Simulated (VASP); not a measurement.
Level of theory: PBEsol GGA, VASP's PBE PAW potentials (set 64) (plane waves; VASP).

The input files of a VASP run:

KPOINTS:
```
Automatic mesh
0
Gamma
9 9 5
0 0 0
```

### POSCAR
```
ZrS2
1
    1.8147401680    -3.1432221951    -0.0000000000
    1.8147401680     3.1432221951     0.0000000000
    0.0000000000     0.0000000000     5.8679848074
Zr S
1 2
Direct
  0.0000000000   0.0000000000   0.0000000000
  0.3333330000   0.6666670000   0.2475190258
  0.6666670000   0.3333330000   0.7524809742
```

INCAR:
```
SYSTEM=ZrS2
PREC=Accurate; ENCUT=400; LREAL=.FALSE.
LASPH=.TRUE.
EDIFF=1E-7; NELM=100; ALGO=Normal
LMAXMIX=4
ISMEAR=-5
GGA=PS
ISIF=2
LWAVE=.FALSE.; LCHARG=.TRUE.; LORBIT=11
NEDOS=601
```

POTCAR, in this order: Zr_sv S (PBE.64 set). Program: vasp_std.

Output

OSZICAR:
```
       N       E                     dE             d eps       ncg     rms          rms(c)
DAV:   1     0.150603408638E+03    0.15060E+03   -0.10699E+04  1600   0.114E+03
DAV:   2    -0.164704035541E+02   -0.16707E+03   -0.16556E+03  2120   0.288E+02
DAV:   3    -0.243676203328E+02   -0.78972E+01   -0.78864E+01  2824   0.602E+01
DAV:   4    -0.244957588500E+02   -0.12814E+00   -0.12812E+00  2264   0.730E+00
DAV:   5    -0.244996320779E+02   -0.38732E-02   -0.38732E-02  2552   0.936E-01    0.177E+01
DAV:   6    -0.226401706780E+02    0.18595E+01   -0.76201E+00  1864   0.157E+01    0.854E+00
DAV:   7    -0.225599174807E+02    0.80253E-01   -0.63987E-01  2536   0.478E+00    0.350E+00
DAV:   8    -0.225590264418E+02    0.89104E-03   -0.69584E-02  2256   0.181E+00    0.767E-01
DAV:   9    -0.225586947034E+02    0.33174E-03   -0.84790E-03  2152   0.679E-01    0.403E-01
DAV:  10    -0.225588409742E+02   -0.14627E-03   -0.17801E-03  2464   0.320E-01    0.175E-01
DAV:  11    -0.225587906023E+02    0.50372E-04   -0.19979E-04  2192   0.990E-02    0.439E-02
DAV:  12    -0.225588042891E+02   -0.13687E-04   -0.53896E-05  2016   0.469E-02    0.250E-02
DAV:  13    -0.225588030514E+02    0.12377E-05   -0.45871E-06  2184   0.119E-02    0.102E-02
DAV:  14    -0.225588031546E+02   -0.10318E-06   -0.93838E-07  2184   0.574E-03    0.186E-03
DAV:  15    -0.225588031967E+02   -0.42102E-07   -0.68802E-08  1296   0.170E-03
   1 F= -.22558803E+02 E0= -.22558803E+02  d E =0.000000E+00
```

**OUTCAR**
```
------------------------ aborting loop because EDIFF is reached ----------------------------------------
  FORCE on cell =-STRESS in cart. coord.  units (eV):
  Direction    XX          YY          ZZ          XY          YZ          ZX
  --------------------------------------------------------------------------------------
  Total       -0.0304531     -0.0304531      0.0297300      0.0000000      0.0000000      0.0000000
  in kB       -0.7288432     -0.7288432      0.7115370      0.0000000      0.0000000      0.0000000
  external PRESSURE =      -0.2487165 kB  Pullay stress =       0.0000000 kB
  volume of cell :       66.94
      direct lattice vectors                 reciprocal lattice vectors
     1.814740168 -3.143222195  0.000000000     0.275521537 -0.159072432  0.000000000
     1.814740168  3.143222195  0.000000000     0.275521537  0.159072432  0.000000000
     0.000000000  0.000000000  5.867984807     0.000000000  0.000000000  0.170416256
 POSITION                                       TOTAL-FORCE (eV/Angst)
 -----------------------------------------------------------------------------------
      0.00000      0.00000      0.00000         0.000000     -0.000000      0.000000
      1.81474      1.04774      1.45244         0.000000      0.000000      0.011526
      1.81474     -1.04774      4.41555        -0.000000     -0.000000     -0.011526
 -----------------------------------------------------------------------------------
    total drift:                                0.000000     -0.000000      0.000000
  FREE ENERGIE OF THE ION-ELECTRON SYSTEM (eV)
  ---------------------------------------------------
  free  energy   TOTEN  =       -22.5588031967 eV

  energy  without entropy=      -22.5588031967  energy(sigma->0) =      -22.55880320

 total charge

# of ion       s       p       d       tot
------------------------------------------
    1        2.177   6.025   1.478   9.680
    2        1.340   2.392   0.000   3.733
    3        1.340   2.392   0.000   3.733
--------------------------------------------------
tot          4.858  10.809   1.478  17.145
```
(Selected blocks of OUTCAR.)

Without a dispersion term in the relaxation, distances and binding between the weakly bound layers, chains or molecules are unreliable, and so is what depends on them.

The compound is ZrS2 in the 1T layered structure. It was relaxed first.
